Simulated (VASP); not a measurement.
# CsBa3 (Fm-3m) in VASP: notebook

The runs below take CsBa3 through single point, relaxation of cell and atoms, with r2SCAN.

All numbers are computed with VASP 6.6.1; they aren't measurements. Logs are shortened: lines on timing, memory, paths and dates and some standing lists are left out, and cuts for length are marked.

### 1 The cell of the first run

Symmetry: Fm-3m, No. 225, cubic system. Conventional cell: a = 10.670 Å, b = 10.670 Å, c = 10.670 Å, α = 90.00°, β = 90.00°, γ = 90.00°.

### 2 Single point, r2SCAN

The input, POSCAR:

```
CsBa3
1.0
    0.0000000000      5.3348986991      5.3348986991
    5.3348986991      0.0000000000      5.3348986991
    5.3348986991      5.3348986991      0.0000000000
Cs Ba
1 3
Direct
    0.0000000000      0.0000000000      0.0000000000
    0.5000000000      0.5000000000      0.5000000000
    0.2500000000      0.2500000000      0.2500000000
    0.7500000000      0.7500000000      0.7500000000
```

The input, INCAR.step1:

```
SYSTEM = CsBa3
PREC     = Accurate       ! precision mode
ENCUT    = 550            ! plane-wave cutoff, eV
ISMEAR   = 1              ! smearing method
SIGMA    = 0.1            ! smearing width, eV
LREAL    = .FALSE.        ! projectors in reciprocal space
LASPH    = .TRUE.         ! aspherical terms in the spheres
NELM     = 120            ! most SCF steps
NBANDS   = 28             ! bands
GGA      = PE             ! functional
ALGO     = Normal         ! electronic algorithm
EDIFF    = 1E-5           ! SCF threshold, eV
LWAVE    = .TRUE.         ! write WAVECAR
LCHARG   = .FALSE.        ! write CHGCAR
GGA_COMPAT= .FALSE.
```

The input, INCAR.step2:

```
SYSTEM = CsBa3
PREC     = Accurate       ! precision mode
ENCUT    = 550            ! plane-wave cutoff, eV
EDIFF    = 1E-6           ! SCF threshold, eV
ISMEAR   = 1              ! smearing method
SIGMA    = 0.1            ! smearing width, eV
LREAL    = .FALSE.        ! projectors in reciprocal space
LASPH    = .TRUE.         ! aspherical terms in the spheres
NELM     = 120            ! most SCF steps
ALGO     = Normal         ! electronic algorithm
ISIF     = 2              ! what is computed and relaxed
LWAVE    = .FALSE.        ! write WAVECAR
LCHARG   = .FALSE.        ! write CHGCAR
METAGGA  = R2SCAN         ! meta-GGA
LMIXTAU  = .TRUE.       
NBANDS   = 28             ! bands
ISTART   = 1            
GGA_COMPAT= .FALSE.
```

The input, KPOINTS:

```
regular mesh
0
G
  3 3 3
  0 0 0
```

Potentials or basis: VASP PAW PBE potentials, release 64 (Cs_sv, Ba_sv).

On the command line:

```sh
$ cat potpaw_PBE.64/Cs_sv/POTCAR potpaw_PBE.64/Ba_sv/POTCAR > POTCAR
$ cp INCAR.step1 INCAR
$ mpirun -np 1 vasp_std > vasp.out
$ cp INCAR.step2 INCAR
$ mpirun -np 1 vasp_std > vasp.out
```

OUTCAR:

```text
SYSTEM = CsBa3
   PREC = Accurate
   ENCUT = 550
   EDIFF = 1E-6
   ISMEAR = 1
   LREAL = .FALSE.
   LASPH = .TRUE.
   NELM = 120
   ISIF = 2
   METAGGA = R2SCAN
   ISTART = 1

 ion  position               nearest neighbor table
   1  0.000  0.000  0.000-
   2  0.500  0.500  0.500-   3 4.62   3 4.62   3 4.62   3 4.62   4 4.62   4 4.62   4 4.62   4 4.62

   3  0.250  0.250  0.250-   2 4.62   2 4.62   2 4.62   2 4.62
   4  0.750  0.750  0.750-   2 4.62   2 4.62   2 4.62   2 4.62

  LATTYP: Found a face centered cubic cell.
 ALAT       =    10.6697973982

  Lattice vectors:

 A1 = (   0.0000000000,   5.3348986991,   5.3348986991)
 A2 = (   5.3348986991,   0.0000000000,   5.3348986991)
 A3 = (   5.3348986991,   5.3348986991,   0.0000000000)

Analysis of symmetry for initial positions (statically):
=====================================================================
 Subroutine PRICEL returns:
 Original cell was already a primitive cell.

 Routine SETGRP: Setting up the symmetry group for a
 face centered cubic supercell.

 Subroutine GETGRP returns: Found 48 space group operations
 (whereof 48 operations were pure point group operations)
 out of a pool of 48 trial point group operations.

The static configuration has the point symmetry O_h .

Analysis of symmetry for dynamics (positions and initial velocities):
=====================================================================
 Subroutine PRICEL returns:
 Original cell was already a primitive cell.

 Routine SETGRP: Setting up the symmetry group for a
 face centered cubic supercell.

 Subroutine GETGRP returns: Found 48 space group operations
 (whereof 48 operations were pure point group operations)
 out of a pool of 48 trial point group operations.

The dynamic configuration has the point symmetry O_h .

 Subroutine INISYM returns: Found 48 space group operations
 (whereof 48 operations are pure point group operations),
 and found     1 'primitive' translations

----------------------------------------------------------------------------------------

                                     Primitive cell

  volume of cell :     303.6746

[... 64 lines left out ...]
   ICHARG =      0    charge: 1-file 2-atom 10-const
   ISPIN  =      1    spin polarized calculation?
   LNONCOLLINEAR =      F non collinear calculations
   LSORBIT =      F    spin-orbit coupling
   LASPH  =      T    aspherical Exc in radial PAW
   ENCUT  =  550.0 eV  40.42 Ry    6.36 a.u.  14.43 14.43 14.43*2*pi/ulx,y,z
   NELM   =    120;   NELMIN=  2; NELMDL=  0     # of ELM steps
   EDIFF  = 0.1E-05   stopping-criterion for ELM
   LREAL  =      F    real-space projection
   EDIFFG = 0.1E-04   stopping-criterion for IOM
   NSW    =      0    number of steps for IOM
   IBRION =     -1    ionic relax: 0-MD 1-quasi-New 2-CG
   NFREE  =      0    steps in history (QN), initial steepest desc. (CG)
   ISIF   =      2    stress and relaxation
   ISYM   =      2    0-nonsym 1-usesym 2-fastsym
   POTIM  = 0.5000    time-step for ionic-motion
   TEBEG  =    0.0;   TEEND  =   0.0 temperature during run
   PSTRESS=    0.0 pullay stress
   NELECT =      39.0000    total number of electrons
   NUPDOWN=      -1.0000    fix difference up-down
   EMIN   =  10.00;   EMAX   =-10.00  energy-range for DOS
   EFERMI =   0.00;   METHOD = LEGACY
   ISMEAR =     1;   SIGMA  =   0.10  broadening in eV -4-tet -1-fermi 0-gaus
   EFERMI_NEDOS =   21; number of points for ismear=-14 and -15
   IALGO  =     38    algorithm
   IMIX   =      4    mixing-type and parameters
     AMIX     =   0.40;   BMIX     =  1.00
     AMIX_MAG =   1.60;   BMIX_MAG =  1.00
  volume/ion in A,a.u.               =      75.92       512.32
  Fermi-wavevector in a.u.,A,eV,Ry     =   0.825962  1.560842  9.282080  0.682214
  Thomas-Fermi vector in A             =   1.937912
   LORBIT       =      0    0 simple, 1 ext, 2 COOP (PROOUT), +10 PAW based schemes
   METAGGA = R2SCAN    functional components
   LHFCALC =     F    Hartree Fock is set to
   AEXX    =    0.0000 exact exchange contribution
   IVDW    =     0    specifies the selected vdW correction
   LEPSILON=     F    determine dielectric tensor
   LRPA    =     F    only Hartree local field effects (RPA)
 non-spin polarized calculation
 Methfessel and Paxton  Order N= 1 SIGMA  =   0.10
  energy-cutoff  :      550.00
  volume of cell :      303.67
 maximum number of plane-waves:      8932
 NGX is ok and might be reduce to    60
   NGX = 29   NGY = 29   NGZ = 29

 number of electron      39.0000001 magnetization

 Free energy of the ion-electron system (eV)
  ---------------------------------------------------
  ext. energy  EPLUGINS =         0.00000000
  ---------------------------------------------------
  free energy    TOTEN  =      -103.71971451 eV

  energy without entropy =     -103.71177031  energy(sigma->0) =     -103.71706644

 E-fermi :   1.2637     XC(G=0):  -7.1490

 val. band max:        1.0817595198   @ k =   0.3333   0.3333   0.0000
 cond. band min:       1.3005075627   @ k =   0.3333   0.0000   0.0000
 fundamental gap:      0.2187480429
 Fermi energy:         1.2636778551

 k-point     1 :       0.0000    0.0000    0.0000
  band No.  band energies     occupation
      1     -29.2614      2.00000
      2     -29.2566      2.00000
      3     -29.0967      2.00000
      4     -22.4652      2.00000
      5     -13.9989      2.00000
      6     -13.9989      2.00000
[... 113 lines left out ...]
     27       2.6419     -0.00000
     28       2.9845     -0.00000

------------------------ aborting loop because EDIFF is reached ----------------------------------------

  FORCE on cell =-STRESS in cart. coord.  units (eV):
  Direction    XX          YY          ZZ          XY          YZ          ZX
  --------------------------------------------------------------------------------------
  -------------------------------------------------------------------------------------
  Total       -0.0632333     -0.0632333     -0.0632333     -0.0000000      0.0000000     -0.0000000
  in kB       -0.3336170     -0.3336170     -0.3336170     -0.0000000      0.0000000     -0.0000000
  external PRESSURE =      -0.3336170 kB  Pullay stress =       0.0000000 kB

 VOLUME and BASIS-vectors are now :
 -----------------------------------------------------------------------------
  energy-cutoff  :      550.00
  volume of cell :      303.67
      direct lattice vectors                 reciprocal lattice vectors
     0.000000000  5.334898699  5.334898699    -0.093722492  0.093722492  0.093722492
     5.334898699  0.000000000  5.334898699     0.093722492 -0.093722492  0.093722492
     5.334898699  5.334898699  0.000000000     0.093722492  0.093722492 -0.093722492

 POSITION                                       TOTAL-FORCE (eV/Angst)
 -----------------------------------------------------------------------------------
      0.00000      0.00000      0.00000         0.000000      0.000000      0.000000
      5.33490      5.33490      5.33490         0.000000      0.000000      0.000000
      2.66745      2.66745      2.66745        -0.000000     -0.000000      0.000000
      8.00235      8.00235      8.00235        -0.000000     -0.000000     -0.000000
 -----------------------------------------------------------------------------------
    total drift:                                0.000000      0.000000     -0.000000

  FREE ENERGIE OF THE ION-ELECTRON SYSTEM (eV)
  ---------------------------------------------------
  free  energy   TOTEN  =      -103.7197145089 eV

  energy  without entropy=     -103.7117703091  energy(sigma->0) =     -103.71706644
```

Run time: 3.5 min. Hardware: 1 thread of AMD EPYC 9R45 (Zen 5), shared host; peak memory 0.49 GiB.

Results:

```
Free energy            : -103.7197 eV
Pressure               : 0.0 GPa
Band gap on the k mesh : zero (an odd number of electrons rules out a gap without spin polarisation)
```

Caveat: the PAW data sets were made with another functional, which shifts forces and pressure a little; spin-orbit coupling is left out, which moves the levels of the heavy elements.

### 3 Relaxation of cell and atoms, r2SCAN

This run uses another cell than the first one, of 89.46 Å³/atom.

The input, POSCAR:

```
CsBa3
1.0
    0.0000000000      5.6350000000      5.6350000000
    5.6350000000      0.0000000000      5.6350000000
    5.6350000000      5.6350000000      0.0000000000
Cs Ba
1 3
Direct
    0.0000000000      0.0000000000      0.0000000000
    0.5000000000      0.5000000000      0.5000000000
    0.2500000000      0.2500000000      0.2500000000
    0.7500000000      0.7500000000      0.7500000000
```

The input, INCAR.step1:

```
SYSTEM = CsBa3
PREC = Accurate ; ENCUT = 550
ISMEAR = 1 ; SIGMA = 0.1
LREAL = .FALSE. ; LASPH = .TRUE.
NELM = 120 ; GGA = PE
ALGO = Normal ; EDIFF = 1E-5
LWAVE = .TRUE. ; LCHARG = .FALSE.
GGA_COMPAT = .FALSE. ; IBRION = 2
ISIF = 3 ; EDIFFG = -0.005
NELMIN = 4 ; NSW = 100
```

The input, INCAR.step2:

```
SYSTEM = CsBa3
PREC = Accurate ; ENCUT = 550
EDIFF = 1E-7 ; ISMEAR = 1
SIGMA = 0.1 ; LREAL = .FALSE.
LASPH = .TRUE. ; NELM = 120
ALGO = Normal ; ISIF = 3
LWAVE = .FALSE. ; LCHARG = .FALSE.
METAGGA = R2SCAN ; LMIXTAU = .TRUE.
IBRION = 2 ; NSW = 80
EDIFFG = -0.03 ; ISTART = 1
GGA_COMPAT = .FALSE. ; NELMIN = 4
```

KPOINTS is that of step 2.

Potentials or basis: VASP PAW PBE potentials, release 64 (Cs_sv, Ba_sv).

On the command line:

```sh
$ cat potpaw_PBE.64/Cs_sv/POTCAR potpaw_PBE.64/Ba_sv/POTCAR > POTCAR
$ cp INCAR.step1 INCAR
$ mpirun -np 1 vasp_std > vasp.out
$ cp INCAR.step2 INCAR
$ mpirun -np 1 vasp_std > vasp.out
```

It took 19 min on 1 thread of AMD EPYC 9R45 (Zen 5), shared host; peak memory 0.68 GiB.

Results (log left out):

| Item | Value |
| --- | --- |
| Free energy | -103.7204 eV |
| Relaxed volume | 75.51 Å³/atom |
| Relaxed cell | a = 7.531 Å, b = 7.531 Å, c = 7.531 Å, α = 60.00°, β = 60.00°, γ = 60.00° |
| Space group after relaxing (to 0.1 Å) | Fm-3m (No. 225) |
| Energy gained by relaxing | 45.5 meV/atom |
| Ionic steps | 4 |
| Pressure after relaxing | 0.0 GPa |
| Band gap on the k mesh | zero (an odd number of electrons rules out a gap without spin polarisation) |

Step by step:
```tsv
step	energy change (eV)	largest force (eV/Å)	pressure (GPa)	volume (Å³)
1	0.0000	0.0000	-0.93	357.86
2	-0.1247	0.0000	-0.58	331.75
3	-0.1802	0.0000	-0.11	307.09
4	-0.1818	0.0000	0.01	302.02
```

Final structure:
```
Cs Ba
1.0
     0.00000    5.32521    5.32521
     5.32521    0.00000    5.32521
     5.32521    5.32521    0.00000
Cs Ba
1 3
Direct
  0.00000 0.00000 0.00000
  0.50000 0.50000 0.50000
  0.25000 0.25000 0.25000
  0.75000 0.75000 0.75000
```

Levels at points of the mesh, in eV from the Fermi level:
```
           k point  band 17  band 18  band 19  band 20  band 21  band 22
(0.00, 0.00, 0.00)    -2.64    -0.29    -0.29     0.53     0.53     0.53
```

Caveat: the volume moved by over 15 % at a fixed basis, so the end points are rough; the PAW data sets were made with another functional, which shifts forces and pressure a little; spin-orbit coupling is left out, which moves the levels of the heavy elements.

The gap in the log of VASP goes by the Fermi energy; the results here count the filled bands.